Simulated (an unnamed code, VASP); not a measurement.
# Cross-check of RbVS3 between VASP and the unnamed code, part 3 of 3

Aim: how closely do two programs agree when they are given the same cell, functional and k mesh? The cell is generated by rule, not measured, and may not be a known phase. The cell is taken from a series of runs on this material, whose earlier steps may have relaxed, scaled, displaced or heated it; both programs get it as it stands.

VASP 6.6.1 and the unnamed code.

So far: Starting point; the unnamed code: zone-centre phonons, PBEsol; VASP: zone-centre phonons, PBEsol.

**3. VASP: zone-centre phonons, PBEsol (continued)**

Level of this step: PBEsol, no spin polarisation; plane waves and PAW (Rb_sv, V_sv, S); invented cell (VASP).

Numbers of over 12 decimals in the logs are rounded to 6 here.

Parts of OUTCAR (step 3):

```text
ion  position               nearest neighbor table
   1  0.000  0.000  0.000-   3 3.28   4 3.28   5 3.28   4 3.28   5 3.28   3 3.28   5 3.28   5 3.28
                             3 3.28   4 3.28   4 3.28   3 3.28   2 4.02   2 4.02   2 4.02   2 4.02
   2  0.500  0.500  0.500-   3 2.32   4 2.32   5 2.32   3 2.32   4 2.32   5 2.32   1 4.02   1 4.02
                             1 4.02   1 4.02   1 4.02   1 4.02   1 4.02   1 4.02
   3  0.500  0.500  0.000-   2 2.32   2 2.32   1 3.28   1 3.28   1 3.28   1 3.28
   4  0.500  0.000  0.500-   2 2.32   2 2.32   1 3.28   1 3.28   1 3.28   1 3.28
   5  0.000  0.500  0.500-   2 2.32   2 2.32   1 3.28   1 3.28   1 3.28   1 3.28

  LATTYP: Found a simple cubic cell.
 ALAT       =     4.6426622666

 Subroutine GETGRP returns: Found 48 space group operations
 (whereof 48 operations were pure point group operations)

The static configuration has the point symmetry O_h .

 Found     35 irreducible k-points:

   k-points           NKPTS =     35   k-points in BZ     NKDIM =     35   number of bands    NBANDS=     26

   dimension x,y,z NGX =    36 NGY =   36 NGZ =   36
   dimension x,y,z NGXF=    72 NGYF=   72 NGZF=   72

   ENCUT  =  500.0 eV  36.75 Ry    6.06 a.u.   8.46  8.46  8.46*2*pi/ulx,y,z

   NELECT =      40.0000    total number of electrons

 k-points in reciprocal lattice and weights: Automatic mesh
   0.00000000  0.00000000  0.00000000       0.002
   0.12500000  0.00000000  0.00000000       0.012
   0.25000000  0.00000000  0.00000000       0.012
   0.37500000  0.00000000  0.00000000       0.012
   0.50000000  0.00000000  0.00000000       0.006
   0.12500000  0.12500000  0.00000000       0.023
   0.25000000  0.12500000  0.00000000       0.047
   0.37500000  0.12500000  0.00000000       0.047
   0.50000000  0.12500000  0.00000000       0.023
[...]
0.50000000  0.50000000  0.37500000       0.012
   0.50000000  0.50000000  0.50000000       0.002

 average (electrostatic) potential at core
       1 -33.1731       2 -76.8890       3 -86.8381       4 -86.8381       5 -86.8381

  Total        0.0446384      0.0446384      0.0446384      0.0000000      0.0000000     -0.0000000
[...]
POSITION                                       TOTAL-FORCE (eV/Angst)
 -----------------------------------------------------------------------------------
      0.00000      0.00000      0.00000         0.000000      0.000000      0.000000
      2.32133      2.32133      2.32133         0.000000      0.000000      0.000000
      2.32133      2.32133      0.00000         0.000000      0.000000      0.000000
      2.32133      0.00000      2.32133         0.000000      0.000000      0.000000
      0.00000      2.32133      2.32133         0.000000      0.000000      0.000000
 -----------------------------------------------------------------------------------
    total drift:                                0.000000      0.000000      0.000000

 Eigenvectors and eigenvalues of the dynamical matrix
 ----------------------------------------------------

   1 f  =    9.070287 THz    56.990292 2PiTHz  302.552196 cm-1    37.511675 meV
             X         Y         Z           dx          dy          dz
      0.000000  0.000000  0.000000    -0.000000   -0.000000    0.055885
      2.321331  2.321331  2.321331     0.000000    0.000000   -0.152139
      2.321331  2.321331  0.000000     0.000000    0.000000    0.837805
      2.321331  0.000000  2.321331     0.000000   -0.000000   -0.368655
      0.000000  2.321331  2.321331    -0.000000    0.000000   -0.368655

   2 f  =    9.070287 THz    56.990292 2PiTHz  302.552196 cm-1    37.511675 meV
             X         Y         Z           dx          dy          dz
      0.000000  0.000000  0.000000    -0.050162    0.024637   -0.000000
      2.321331  2.321331  2.321331     0.136557   -0.067070   -0.000000
      2.321331  2.321331  0.000000     0.330898   -0.162520    0.000000
      2.321331  0.000000  2.321331     0.330898    0.369344    0.000000
      0.000000  2.321331  2.321331    -0.751999   -0.162520    0.000000

   3 f  =    9.070287 THz    56.990292 2PiTHz  302.552196 cm-1    37.511675 meV
             X         Y         Z           dx          dy          dz
      0.000000  0.000000  0.000000    -0.024637   -0.050162    0.000000
      2.321331  2.321331  2.321331     0.067070    0.136557    0.000000
      2.321331  2.321331  0.000000     0.162520    0.330898   -0.000000
      2.321331  0.000000  2.321331     0.162520   -0.751999    0.000000
      0.000000  2.321331  2.321331    -0.369344    0.330898    0.000000

   4 f  =    4.472525 THz    28.101703 2PiTHz  149.187373 cm-1    18.496869 meV
             X         Y         Z           dx          dy          dz
      0.000000  0.000000  0.000000    -0.000000   -0.000000    0.000000
      2.321331  2.321331  2.321331     0.000000    0.000000   -0.000000
      2.321331  2.321331  0.000000    -0.192495   -0.566206   -0.000000
      2.321331  0.000000  2.321331     0.192495    0.000000   -0.377301
      0.000000  2.321331  2.321331     0.000000    0.566206    0.377301

   5 f  =    4.472525 THz    28.101703 2PiTHz  149.187373 cm-1    18.496869 meV
             X         Y         Z           dx          dy          dz
      0.000000  0.000000  0.000000    -0.000000   -0.000000    0.000000
      2.321331  2.321331  2.321331    -0.000000    0.000000   -0.000000
      2.321331  2.321331  0.000000    -0.676233    0.202540   -0.000000
      2.321331  0.000000  2.321331     0.676233    0.000000    0.041061
      0.000000  2.321331  2.321331     0.000000   -0.202540   -0.041061

   6 f  =    4.472525 THz    28.101703 2PiTHz  149.187373 cm-1    18.496869 meV
             X         Y         Z           dx          dy          dz
      0.000000  0.000000  0.000000     0.000000   -0.000000    0.000000
      2.321331  2.321331  2.321331    -0.000000    0.000000   -0.000000
      2.321331  2.321331  0.000000     0.075193    0.372006   -0.000000
      2.321331  0.000000  2.321331    -0.075193    0.000000   -0.596622
      0.000000  2.321331  2.321331    -0.000000   -0.372006    0.596622

   7 f  =    3.818196 THz    23.990432 2PiTHz  127.361302 cm-1    15.790782 meV
             X         Y         Z           dx          dy          dz
      0.000000  0.000000  0.000000    -0.701846   -0.124042    0.278547
      2.321331  2.321331  2.321331     0.112483    0.019880   -0.044642
      2.321331  2.321331  0.000000     0.324969    0.057434   -0.140190
      2.321331  0.000000  2.321331     0.324969    0.062429   -0.128973
      0.000000  2.321331  2.321331     0.353231    0.057434   -0.128973

   8 f  =    3.818196 THz    23.990432 2PiTHz  127.361302 cm-1    15.790782 meV
             X         Y         Z           dx          dy          dz
      0.000000  0.000000  0.000000    -0.044377    0.733151    0.214669
      2.321331  2.321331  2.321331     0.007112   -0.117500   -0.034404
      2.321331  2.321331  0.000000     0.020547   -0.339463   -0.108040
      2.321331  0.000000  2.321331     0.020547   -0.368986   -0.099396
      0.000000  2.321331  2.321331     0.022334   -0.339463   -0.099396

   9 f  =    3.818196 THz    23.990432 2PiTHz  127.361302 cm-1    15.790782 meV
             X         Y         Z           dx          dy          dz
      0.000000  0.000000  0.000000    -0.301672    0.180737   -0.679626
      2.321331  2.321331  2.321331     0.048348   -0.028966    0.108921
      2.321331  2.321331  0.000000     0.139680   -0.083685    0.342048
      2.321331  0.000000  2.321331     0.139680   -0.090963    0.314680
      0.000000  2.321331  2.321331     0.151828   -0.083685    0.314680

  10 f  =    0.011227 THz     0.070542 2PiTHz    0.374496 cm-1     0.046432 meV
             X         Y         Z           dx          dy          dz
      0.000000  0.000000  0.000000     0.453812   -0.402966   -0.000102
      2.321331  2.321331  2.321331     0.346839   -0.307979   -0.000078
      2.321331  2.321331  0.000000     0.278870   -0.247625   -0.000062
      2.321331  0.000000  2.321331     0.278870   -0.246969   -0.000062
      0.000000  2.321331  2.321331     0.278131   -0.247625   -0.000062

  11 f  =    0.011227 THz     0.070542 2PiTHz    0.374496 cm-1     0.046432 meV
             X         Y         Z           dx          dy          dz
      0.000000  0.000000  0.000000    -0.009842   -0.010931   -0.606721
      2.321331  2.321331  2.321331    -0.007522   -0.008354   -0.463704
      2.321331  2.321331  0.000000    -0.006048   -0.006717   -0.371846
      2.321331  0.000000  2.321331    -0.006048   -0.006699   -0.372834
      0.000000  2.321331  2.321331    -0.006032   -0.006717   -0.372834

  12 f  =    0.011227 THz     0.070542 2PiTHz    0.374496 cm-1     0.046432 meV
             X         Y         Z           dx          dy          dz
      0.000000  0.000000  0.000000    -0.402846   -0.453680    0.014708
      2.321331  2.321331  2.321331    -0.307887   -0.346738    0.011241
      2.321331  2.321331  0.000000    -0.247552   -0.278789    0.009014
      2.321331  0.000000  2.321331    -0.247552   -0.278051    0.009038
      0.000000  2.321331  2.321331    -0.246896   -0.278789    0.009038

  13 f/i=    2.337001 THz    14.683808 2PiTHz   77.953950 cm-1     9.665054 meV
             X         Y         Z           dx          dy          dz
      0.000000  0.000000  0.000000     0.013680   -0.000743    0.206880
      2.321331  2.321331  2.321331    -0.057013    0.003096   -0.862209
      2.321331  2.321331  0.000000     0.020809   -0.001130    0.106580
      2.321331  0.000000  2.321331     0.020809   -0.000383    0.314698
      0.000000  2.321331  2.321331     0.007048   -0.001130    0.314698

  14 f/i=    2.337001 THz    14.683808 2PiTHz   77.953950 cm-1     9.665054 meV
             X         Y         Z           dx          dy          dz
      0.000000  0.000000  0.000000     0.206298   -0.015507   -0.013697
      2.321331  2.321331  2.321331    -0.859785    0.064626    0.057085
      2.321331  2.321331  0.000000     0.313813   -0.023588   -0.007056
      2.321331  0.000000  2.321331     0.313813   -0.007989   -0.020835
      0.000000  2.321331  2.321331     0.106280   -0.023588   -0.020835

  15 f/i=    2.337001 THz    14.683808 2PiTHz   77.953950 cm-1     9.665054 meV
             X         Y         Z           dx          dy          dz
      0.000000  0.000000  0.000000     0.015522    0.206751   -0.000284
      2.321331  2.321331  2.321331    -0.064690   -0.861672    0.001184
      2.321331  2.321331  0.000000     0.023611    0.314502   -0.000146
      2.321331  0.000000  2.321331     0.023611    0.106513   -0.000432
      0.000000  2.321331  2.321331     0.007996    0.314502   -0.000432

 ELASTIC MODULI CONTR FROM IONIC RELAXATION (kBar)
 Direction    XX          YY          ZZ          XY          YZ          ZX
 --------------------------------------------------------------------------------
 XX           0.0000      0.0000      0.0000      0.0000      0.0000      0.0000
 YY           0.0000      0.0000      0.0000      0.0000      0.0000      0.0000
 ZZ           0.0000      0.0000      0.0000      0.0000      0.0000      0.0000
 XY           0.0000      0.0000      0.0000      0.0000      0.0000      0.0000
 YZ           0.0000      0.0000      0.0000      0.0000      0.0000      0.0000
 ZX           0.0000      0.0000      0.0000      0.0000      0.0000      0.0000
 --------------------------------------------------------------------------------
```

This run has no spin polarisation, so a moment on V, if there is one, isn't seen.

**4. Side by side**

Known differences besides the potentials themselves: VASP's run holds the zone centre alone; the cutoff is 420 eV in the unnamed code and 500 eV in VASP; the unnamed code makes its cores anew for this functional, VASP keeps those of its PBE data sets. Total energies have different zeros and are not compared.

Compared:

```tsv
quantity	unnamed code	VASP	difference
optical mode 1 to 3 (imaginary, printed as negative) (cm⁻¹)	-76.4	-78.0	+1.5
optical mode 4 to 6 (cm⁻¹)	126.3	127.4	-0.86 %
optical mode 7 to 9 (cm⁻¹)	147.8	149.2	-0.92 %
optical mode 10 to 12 (cm⁻¹)	303.1	302.6	+0.18 %
```

Modes are paired by rising frequency, not by their patterns, so a pair may set unlike modes beside each other; they are those without the splitting of longitudinal modes.

**5. What came out**

| Property | Result |
| --- | --- |
| r.m.s. difference of the optical zone-centre modes, each program's sorted by frequency (zone-centre phonons, PBEsol) | 1.2 cm⁻¹ |
| difference in optical mode 7 to 9 (zone-centre phonons, PBEsol) | -0.9 % |

The r.m.s. difference of the optical zone-centre modes, each program's sorted by frequency is 1.2 cm⁻¹ (zone-centre phonons, PBEsol). Among the rows given in per cent, the largest difference of the zone-centre phonons, PBEsol pair is in optical mode 7 to 9, -0.9 %. How closely two codes agree says nothing of how well the functional describes the real material.

What the underlying runs cost (DFPT phonons, PBEsol, RbVS3, 5 atoms, k-mesh 8×8×8), on shared hosts:

| program | cutoff | q-mesh | hardware | wall time |
| --- | --- | --- | --- | --- |
| VASP | 500 eV | – | 2 MPI ranks of Intel Xeon Platinum 8488C (Sapphire Rapids) | not given |
| unnamed code | 420 eV | 4×4×4 | 4 threads of Arm Neoverse V1 | 15 min |

[Lines on the potential files, build, host, timing and source positions are cut from VASP's logs without a mark.]

[Logs are printed without paths, hosts, clocks, repeated set-up lines and the standing remarks that a program may print on its own settings, such as how far it seeks lower states.]

[Hosts, paths, dates, database ids (printed as entryN), source tags and the programs' standing remarks are cut or masked in the printed files.]

[VASP runs that did not converge can be left out without a line of their own.]
